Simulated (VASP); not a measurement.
Data:

```yaml
crystal:
  lattice:
    - [0.00000, 3.01000, 3.01000]
    - [3.01000, 0.00000, 3.01000]
    - [3.01000, 3.01000, 0.00000]
  atoms:
    - { symbol: Sr, position: [0.00000, 0.00000, 0.00000] }
    - { symbol: S, position: [0.50000, 0.50000, 0.50000] }
```

These are PW91 GGA, VASP's PBE PAW potentials (set 64) (plane waves; VASP) values and carry that method's errors. Run with 400 eV cut-off, 7×7×7 Γ-centred mesh, Gaussian smearing of 0.050 eV, potentials Sr_sv S.

Task: Estimate the energy per atom (σ→0).

Result: 
The energy per atom (σ→0) is -5.077 eV/atom.

The compound is SrS in the rock salt structure. The cell was not relaxed at this level. The run is one of a series of settings (GGA = 91 against the base run), some of them coarse on purpose.
